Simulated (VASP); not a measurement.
Wanted: the native input for a VASP 6.6.1 run.

| Item | Value |
| --- | --- |
| Task | single point |
| Functional | PBE |
| Dispersion | D3(BJ) |
| Potentials or basis | VASP PAW PBE potentials, release 64 (Zr_sv, S, Se) |
| Cutoff | 520 eV |
| k mesh | 9 × 9 × 1 |
| Occupations | gaussian, width 0.05 eV |
| Spin | no spin polarisation |
| Dipole correction | yes |
| Further INCAR settings | ALGO = Fast; EDIFF = 1e-06; NBANDS = 33 |

The structure of ZrSeS lies in POSCAR:

```
ZrSeS
1.0
    3.7015346297      0.0000000000      0.0000000000
   -1.8507673148      3.2056230224      0.0000000000
    0.0000000000      0.0000000000     23.5961113488
Zr S Se
2 2 2
Direct
    0.0000000000      0.0000000000      0.2605226801
    0.0000000000      0.5000000000      0.5431139756
    0.3333333333      0.6666666667      0.3198855762
    0.3333333333      1.1666666667      0.6024768717
    0.6666666667      0.3333333333      0.1907093899
    0.6666666667      0.8333333333      0.4733006854
```

The cell was built by a generator and needn't be a form met in nature.

The cell isn't the ideal one: upper layer slid by (2/6, 1/6) of the cell.

These files were run (other wordings do the same):

INCAR

```
SYSTEM = ZrSeS
PREC = Accurate ; ENCUT = 520
EDIFF = 1E-6 ; ISMEAR = 0
SIGMA = 0.05 ; LREAL = .False.
LASPH = .True. ; NELM = 80
ALGO = Fast ; ISIF = 2
LWAVE = .False. ; LCHARG = .False.
LDIPOL = .True. ; IDIPOL = 3
DIPOL = 0.5 0.5 0.398 ; GGA = PE
IVDW = 12 ; NBANDS = 33
```

KPOINTS

```
regular mesh
0
Gamma
  9 9 1
  0 0 0
```

Potentials or basis: VASP PAW PBE potentials, release 64 (Zr_sv, S, Se).

Run with:

```sh
$ cat potpaw_PBE.64/Zr_sv/POTCAR potpaw_PBE.64/S/POTCAR potpaw_PBE.64/Se/POTCAR > POTCAR
$ mpirun -np 1 vasp_std > vasp.out
```

Results of the run:

The largest force is 0.068 eV/Å and the band gap on the k mesh is 0.53 eV, indirect (least direct gap 1.19 eV). The dispersion energy per atom is -0.295 eV.

It took 4 min on 1 thread of Intel(R) Xeon(R) 6975P-C (Granite Rapids), on a shared host, peak memory 0.48 GiB.
